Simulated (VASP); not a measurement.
# SmO (F-43m) in VASP: further runs

SmO is run at these levels: PBEsol; tasks: single point.

Program: VASP 6.6.1. These are calculated values, not measurements. Logs are shortened: lines on timing, memory, paths and dates and some standing lists are left out, and cuts for length are marked.

## (1) The cell of the first run

Symmetry: F-43m, No. 216, cubic system. The conventional cell has a = 5.579 Å, b = 5.579 Å, c = 5.579 Å, α = 90.00°, β = 90.00°, γ = 90.00°. Within 3.2 Å of Sm (site symmetry -43m) lie 4 O at 2.42 Å. Within 3.2 Å of O (site symmetry -43m) lie 4 Sm at 2.42 Å.

## (2) Single point, PBEsol, collinear spin, ferromagnetic start

The input, INCAR:

```
SYSTEM = SmO
PREC = Accurate ; ENCUT = 520
EDIFF = 1E-6 ; ISMEAR = 0
SIGMA = 0.05 ; LREAL = .False.
LASPH = .True. ; NELM = 150
ALGO = Normal ; ISIF = 2
LWAVE = .False. ; LCHARG = .True.
ISPIN = 2 ; MAGMOM = 6 0
LORBIT = 11 ; LMAXMIX = 6
GGA = PS ; LELF = .True.
LVHAR = .True. ; NBANDS = 22
```

The input, KPOINTS:

```
regular mesh
0
Gamma
  10 10 10
  0 0 0
```

The input, POSCAR:

```
SmO
1.0
    0.0000000000      2.7895255606      2.7895255606
    2.7895255606      0.0000000000      2.7895255606
    2.7895255606      2.7895255606      0.0000000000
Sm O
1 1
Direct
    0.0000000000      0.0000000000      0.0000000000
    0.2500000000      0.2500000000      0.2500000000
```

Potentials or basis: VASP PAW PBE potentials, release 64 (Sm, O).

The run is started by

```
$ cat potpaw_PBE.64/Sm/POTCAR potpaw_PBE.64/O/POTCAR > POTCAR
$ mpirun -np 1 vasp_std > vasp.out
```

OUTCAR:

```text
SYSTEM = SmO
   PREC = Accurate
   ENCUT = 520
   EDIFF = 1E-6
   ISMEAR = 0
   LREAL = .False.
   LASPH = .True.
   NELM = 150
   ISIF = 2
   ISPIN = 2
   LORBIT = 11
   GGA = PS

 ion  position               nearest neighbor table
   1  0.000  0.000  0.000-   2 2.42   2 2.42   2 2.42   2 2.42
   2  0.250  0.250  0.250-   1 2.42   1 2.42   1 2.42   1 2.42

  LATTYP: Found a face centered cubic cell.
 ALAT       =     5.5790511212

  Lattice vectors:

 A1 = (   0.0000000000,   2.7895255606,   2.7895255606)
 A2 = (   2.7895255606,   0.0000000000,   2.7895255606)
 A3 = (   2.7895255606,   2.7895255606,   0.0000000000)

Analysis of symmetry for initial positions (statically):
=====================================================================
 Subroutine PRICEL returns:
 Original cell was already a primitive cell.

 Routine SETGRP: Setting up the symmetry group for a
 face centered cubic supercell.

 Subroutine GETGRP returns: Found 24 space group operations
 (whereof 24 operations were pure point group operations)
 out of a pool of 48 trial point group operations.

The static configuration has the point symmetry T_d .

Analysis of symmetry for dynamics (positions and initial velocities):
=====================================================================
 Subroutine PRICEL returns:
 Original cell was already a primitive cell.

 Routine SETGRP: Setting up the symmetry group for a
 face centered cubic supercell.

 Subroutine GETGRP returns: Found 24 space group operations
 (whereof 24 operations were pure point group operations)
 out of a pool of 48 trial point group operations.

The dynamic configuration has the point symmetry T_d .

Analysis of structural, dynamic, and magnetic symmetry:
=====================================================================
 Subroutine PRICEL returns:
 Original cell was already a primitive cell.

 Routine SETGRP: Setting up the symmetry group for a
 face centered cubic supercell.

 Subroutine GETGRP returns: Found 24 space group operations
 (whereof 24 operations were pure point group operations)
 out of a pool of 48 trial point group operations.

The overall configuration has the point symmetry T_d .

 Subroutine INISYM returns: Found 24 space group operations
 (whereof 24 operations are pure point group operations),
 and found     1 'primitive' translations

----------------------------------------------------------------------------------------

                                     Primitive cell

  volume of cell :      43.4131

  direct lattice vectors                    reciprocal lattice vectors
     0.000000000  2.789525561  2.789525561    -0.179241950  0.179241950  0.179241950
     2.789525561  0.000000000  2.789525561     0.179241950 -0.179241950  0.179241950
     2.789525561  2.789525561  0.000000000     0.179241950  0.179241950 -0.179241950

  length of vectors
     3.944984880  3.944984880  3.944984880     0.310456164  0.310456164  0.310456164

  position of ions in fractional coordinates (direct lattice)
     0.000000000  0.000000000  0.000000000
     0.250000000  0.250000000  0.250000000

  ion indices of the primitive-cell ions
   primitive index   ion index
                 1           1
                 2           2

----------------------------------------------------------------------------------------

 KPOINTS: regular mesh

Automatic generation of k-mesh.
 Grid dimensions read from file:
 generate k-points for:   10   10   10

 Generating k-lattice:

  Cartesian coordinates                     Fractional coordinates (reciprocal lattice)
    -0.017924195  0.017924195  0.017924195     0.100000000  0.000000000  0.000000000
     0.017924195 -0.017924195  0.017924195     0.000000000  0.100000000  0.000000000
     0.017924195  0.017924195 -0.017924195     0.000000000  0.000000000  0.100000000

  Length of vectors
     0.031045616  0.031045616  0.031045616

  Shift w.r.t. Gamma in fractional coordinates (k-lattice)
     0.000000000  0.000000000  0.000000000

 Subroutine IBZKPT returns following result:
 ===========================================

 Found     47 irreducible k-points:

 Following reciprocal coordinates:
            Coordinates               Weight
  0.000000  0.000000  0.000000      1.000000
  0.100000  0.000000  0.000000      8.000000
  0.200000  0.000000  0.000000      8.000000
  0.300000  0.000000  0.000000      8.000000
  0.400000  0.000000  0.000000      8.000000
  0.500000  0.000000  0.000000      4.000000
[... 16 lines left out ...]
  0.300000  0.300000  0.000000      6.000000
  0.400000  0.300000  0.000000     24.000000
 [... further k-points ...]
   k-points           NKPTS =     47   k-points in BZ     NKDIM =     47   number of bands    NBANDS=     22
   number of dos      NEDOS =    301   number of ions     NIONS =      2
   total plane-waves  NPLWV =  27000
   dimension x,y,z NGX =    30 NGY =   30 NGZ =   30
   dimension x,y,z NGXF=    60 NGYF=   60 NGZF=   60
   ions per type =               1   1
   NGX,Y,Z   is equivalent  to a cutoff of  12.64, 12.64, 12.64 a.u.
   NGXF,Y,Z  is equivalent  to a cutoff of  25.28, 25.28, 25.28 a.u.
 SYSTEM =  SmO
   PREC   = accura    normal or accurate (medium, high low for compatibility)
   ISTART =      0    job   : 0-new  1-cont  2-samecut
   ICHARG =      2    charge: 1-file 2-atom 10-const
   ISPIN  =      2    spin polarized calculation?
   LNONCOLLINEAR =      F non collinear calculations
   LSORBIT =      F    spin-orbit coupling
   LASPH  =      T    aspherical Exc in radial PAW
   ENCUT  =  520.0 eV  38.22 Ry    6.18 a.u.   7.34  7.34  7.34*2*pi/ulx,y,z
   NELM   =    150;   NELMIN=  2; NELMDL= -5     # of ELM steps
   EDIFF  = 0.1E-05   stopping-criterion for ELM
   LREAL  =      F    real-space projection
   EDIFFG = 0.1E-04   stopping-criterion for IOM
   NSW    =      0    number of steps for IOM
   IBRION =     -1    ionic relax: 0-MD 1-quasi-New 2-CG
   NFREE  =      0    steps in history (QN), initial steepest desc. (CG)
   ISIF   =      2    stress and relaxation
   ISYM   =      2    0-nonsym 1-usesym 2-fastsym
   POTIM  = 0.5000    time-step for ionic-motion
   TEBEG  =    0.0;   TEEND  =   0.0 temperature during run
   PSTRESS=    0.0 pullay stress
   NELECT =      22.0000    total number of electrons
   NUPDOWN=      -1.0000    fix difference up-down
   EMIN   =  10.00;   EMAX   =-10.00  energy-range for DOS
   EFERMI =   0.00;   METHOD = LEGACY
   ISMEAR =     0;   SIGMA  =   0.05  broadening in eV -4-tet -1-fermi 0-gaus
   EFERMI_NEDOS =   21; number of points for ismear=-14 and -15
   IALGO  =     38    algorithm
   IMIX   =      4    mixing-type and parameters
     AMIX     =   0.40;   BMIX     =  1.00
     AMIX_MAG =   1.60;   BMIX_MAG =  1.00
  volume/ion in A,a.u.               =      21.71       146.48
  Fermi-wavevector in a.u.,A,eV,Ry     =   1.305195  2.466461 23.177985  1.703534
  Thomas-Fermi vector in A             =   2.436080
   LORBIT       =     11    0 simple, 1 ext, 2 COOP (PROOUT), +10 PAW based schemes
   GGA     = PS    functional components
   LHFCALC =     F    Hartree Fock is set to
   AEXX    =    0.0000 exact exchange contribution
   IVDW    =     0    specifies the selected vdW correction
   LEPSILON=     F    determine dielectric tensor
   LRPA    =     F    only Hartree local field effects (RPA)
 spin polarized calculation
 Gauss-broadening in eV      SIGMA  =   0.05
  energy-cutoff  :      520.00
  volume of cell :       43.41
 maximum number of plane-waves:      1211
 NGX is ok and might be reduce to    30
   NGX = 15   NGY = 15   NGZ = 15

 number of electron      22.0000002 magnetization       5.9705154

 Free energy of the ion-electron system (eV)
  ---------------------------------------------------
  ext. energy  EPLUGINS =         0.00000000
  ---------------------------------------------------
  free energy    TOTEN  =       -20.35752018 eV

  energy without entropy =      -20.33607073  energy(sigma->0) =      -20.34679545

 E-fermi :   3.0086     XC(G=0):  -9.7169

 val. band max:        3.0085189458   @ k =   0.4000   0.3000   0.0000
 cond. band min:       3.0103954081   @ k =  -0.4000   0.4000   0.0000
 fundamental gap:      0.0018764623
 Fermi energy:         3.0086459936

 spin component 1

 k-point     1 :       0.0000    0.0000    0.0000
  band No.  band energies     occupation
      1     -36.8779      1.00000
      2     -16.2917      1.00000
      3     -16.2917      1.00000
      4     -16.2917      1.00000
      5     -15.1355      1.00000
      6      -1.5461      1.00000
[... 14 lines left out ...]
     21       8.3564      0.00000
     22      14.1972      0.00000

 k-point     2 :       0.1000    0.0000    0.0000
  band No.  band energies     occupation
      1     -36.8735      1.00000
      2     -16.5119      1.00000
      3     -16.3001      1.00000
      4     -16.3001      1.00000
      5     -14.9334      1.00000
      6      -1.6221      1.00000
[... 14 lines left out ...]
     21       8.5700      0.00000
     22      13.3878      0.00000

 k-point     3 :       0.2000    0.0000    0.0000
  band No.  band energies     occupation
      1     -36.8620      1.00000
      2     -16.9140      1.00000
      3     -16.3221      1.00000
      4     -16.3221      1.00000
      5     -14.5831      1.00000
      6      -1.6823      1.00000
[... 14 lines left out ...]
     21       8.8800      0.00000
     22      12.1227      0.00000
[... 476 lines left out ...]
 k-point    23 :       0.3000    0.3000    0.0000
  band No.  band energies     occupation
      1     -36.8378      1.00000
      2     -17.3984      1.00000
      3     -16.4393      1.00000
      4     -16.4393      1.00000
      5     -14.0671      1.00000
      6      -2.0645      1.00000
[... 14 lines left out ...]
     21       8.7563      0.00000
     22      13.8283      0.00000

 k-point    24 :       0.4000    0.3000    0.0000
  band No.  band energies     occupation
      1     -36.8286      1.00000
      2     -17.5484      1.00000
      3     -16.4925      1.00000
      4     -16.4645      1.00000
      5     -13.9199      1.00000
      6      -2.0055      1.00000
[... 14 lines left out ...]
     21       9.1077      0.00000
     22      12.7384      0.00000

 [... further k-points ...]

 spin component 2

 k-point     1 :       0.0000    0.0000    0.0000
  band No.  band energies     occupation
      1     -34.3228      1.00000
      2     -15.2089      1.00000
      3     -14.3598      1.00000
      4     -14.3598      1.00000
      5     -14.3598      1.00000
      6      -1.4441      1.00000
[... 14 lines left out ...]
     21       9.4881      0.00000
     22      15.5877      0.00000

 k-point     2 :       0.1000    0.0000    0.0000
  band No.  band energies     occupation
      1     -34.3171      1.00000
      2     -15.4731      1.00000
      3     -14.3703      1.00000
      4     -14.3703      1.00000
      5     -14.1217      1.00000
      6      -1.4745      1.00000
[... 14 lines left out ...]
     21       9.6555      0.00000
     22      14.4512      0.00000

 k-point     3 :       0.2000    0.0000    0.0000
  band No.  band energies     occupation
      1     -34.3022      1.00000
      2     -15.9102      1.00000
      3     -14.3976      1.00000
      4     -14.3976      1.00000
      5     -13.7576      1.00000
      6      -1.4689      1.00000
[... 14 lines left out ...]
     21       9.9224      0.00000
     22      13.1910      0.00000
[... 476 lines left out ...]
 k-point    23 :       0.3000    0.3000    0.0000
  band No.  band energies     occupation
      1     -34.2706      1.00000
      2     -16.4552      1.00000
      3     -14.5435      1.00000
      4     -14.5435      1.00000
      5     -13.1870      1.00000
      6      -1.8496      1.00000
[... 14 lines left out ...]
     21       9.8944      0.00000
     22      14.8648      0.00000

 k-point    24 :       0.4000    0.3000    0.0000
  band No.  band energies     occupation
      1     -34.2586      1.00000
      2     -16.6173      1.00000
      3     -14.6096      1.00000
      4     -14.5745      1.00000
      5     -13.0323      1.00000
      6      -1.8030      1.00000
[... 14 lines left out ...]
     21      10.2296      0.00000
     22      13.7999      0.00000

 [... further k-points ...]
[... 5 lines left out ...]
  --------------------------------------------------------------------------------------
  -------------------------------------------------------------------------------------
  Total       -2.1713145     -2.1713145     -2.1713145      0.0000000      0.0000000     -0.0000000
  in kB      -80.1331614    -80.1331614    -80.1331614      0.0000000      0.0000000     -0.0000000
  external PRESSURE =     -80.1331614 kB  Pullay stress =       0.0000000 kB

 VOLUME and BASIS-vectors are now :
 -----------------------------------------------------------------------------
  energy-cutoff  :      520.00
  volume of cell :       43.41
      direct lattice vectors                 reciprocal lattice vectors
     0.000000000  2.789525561  2.789525561    -0.179241950  0.179241950  0.179241950
     2.789525561  0.000000000  2.789525561     0.179241950 -0.179241950  0.179241950
     2.789525561  2.789525561  0.000000000     0.179241950  0.179241950 -0.179241950

 POSITION                                       TOTAL-FORCE (eV/Angst)
 -----------------------------------------------------------------------------------
      0.00000      0.00000      0.00000        -0.000000      0.000000     -0.000000
      1.39476      1.39476      1.39476         0.000000     -0.000000      0.000000
 -----------------------------------------------------------------------------------
    total drift:                                0.000000      0.000000      0.000000

  FREE ENERGIE OF THE ION-ELECTRON SYSTEM (eV)
  ---------------------------------------------------
  free  energy   TOTEN  =       -20.3575201760 eV

  energy  without entropy=      -20.3360707302  energy(sigma->0) =      -20.34679545

 total charge

# of ion       s       p       d       f       tot
--------------------------------------------------
    1        2.028   5.649   0.398   5.519  13.593
    2        1.558   3.383   0.000   0.000   4.941
--------------------------------------------------
tot          3.586   9.032   0.398   5.519  18.534

 magnetization (x)

# of ion       s       p       d       f       tot
--------------------------------------------------
    1       -0.005  -0.074   0.106   5.455   5.481
    2       -0.003  -0.079   0.000   0.000  -0.081
--------------------------------------------------
tot         -0.008  -0.153   0.106   5.455   5.399
```

Wall time 68 s (1 thread of Intel Xeon 6975P-C (Granite Rapids), shared host); peak memory 0.25 GiB.

Results:

```yaml
Free_energy: -20.3575 eV
Pressure: -8.0 GPa
Band_gap_on_the_k_mesh: zero (filled and empty bands overlap)
Net_moment: 5.97 μB per cell
Site_moments: Sm +5.48; O -0.08 μB
Valence_electrons_inside_the_program's_atomic_spheres: Sm 13.59; O 4.94
```

Caveat: the magnetic or orbital state may not be the lowest; the PAW data sets were made with another functional, which shifts forces and pressure a little; spin-orbit coupling is left out, which moves the levels of the heavy elements; without U or exact exchange the f levels are misplaced, which can shift volumes. The state reached can hang on the start; a lower one may exist.

(Continued in part 2 of 2.)
